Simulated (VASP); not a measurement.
All values below come from PBE GGA, VASP's PBE PAW potentials (set 64) (plane waves; VASP).

The input files of a VASP run:

### KPOINTS
```
Regular mesh
0
gamma
  5 5 5
0 0 0
```

### POSCAR
```
CdGeAs2
1.0
 -2.9520794838   2.9520794838   5.5846233709
  2.9520794838  -2.9520794838   5.5846233709
  2.9520794838   2.9520794838  -5.5846233709
Cd Ge As
2 2 4
Cart
  0.0000000000   0.0000000000   0.0000000000
  0.0000000000   2.9520794838   2.7923116855
  0.0000000000   0.0000000000   5.5846233709
  2.9520794838   0.0000000000   2.7923116855
  1.3209008641   1.4760397419   6.9807792136
  1.4760397419  -1.3209008641   4.1884675282
  1.6311786197   1.4760397419   1.3961558427
  1.4760397419   4.2729803479  -1.3961558427
```

**INCAR**
```
! general
SYSTEM  = CdGeAs2
PREC    = Accurate
ENCUT   = 500
LREAL   = .False.   ! projection in real space or not
LASPH   = .True.   ! aspherical one-centre terms

! electronic loop
EDIFF   = 1E-6   ! SCF stop (eV)
NELM    = 100
ALGO    = Normal
LMAXMIX = 4   ! l cut-off of mixed one-centre charges

! smearing
ISMEAR  = 0   ! Gaussian
SIGMA   = 0.05   ! width (eV)

! functional
GGA     = PE

! ions
IBRION  = 2
NSW     = 40   ! most ionic steps
ISIF    = 3
EDIFFG  = -0.02   ! ionic stop
PSTRESS = 100

! output
LWAVE   = .False.
LCHARG  = .False.
```

POTCAR, in this order: Cd Ge_d As (PBE.64 set). Program: vasp_std.

Energy and stress use the plane-wave basis of the starting cell.

**Question.** Predict the energy per atom (σ→0), volume per atom, band gap (on the k-mesh).

**Answer.** 
energy per atom (σ→0): -3.652 eV/atom
band gap (on the k-mesh): 0.21 eV
volume per atom: 22.95 Å³/atom

**OSZICAR**
```
...
       N       E                     dE             d eps       ncg     rms          rms(c)
DAV:   1    -0.292161163558E+02   -0.12978E-01   -0.43510E-02  1764   0.159E+00    0.241E-01
DAV:   2    -0.292152701223E+02    0.84623E-03   -0.26458E-03  1806   0.564E-01    0.131E-01
DAV:   3    -0.292149863099E+02    0.28381E-03   -0.31686E-04  2116   0.159E-01    0.718E-02
DAV:   4    -0.292149227094E+02    0.63600E-04   -0.10347E-04  2095   0.894E-02    0.127E-02
DAV:   5    -0.292149232065E+02   -0.49702E-06   -0.22291E-05  1722   0.433E-02    0.785E-03
DAV:   6    -0.292149226958E+02    0.51069E-06   -0.18532E-06   918   0.138E-02
   7 F= -.17755133E+02 E0= -.17755130E+02  d E =-.295032E-03
```

The compound is CdGeAs2 in the chalcopyrite structure. This run relaxes it under an external pressure of 10 GPa. F and E0 in the last OSZICAR line therefore include the pressure–volume term, while the energy per atom given above leaves it out. Symmetry was kept, so distortions that lower it aren't found.
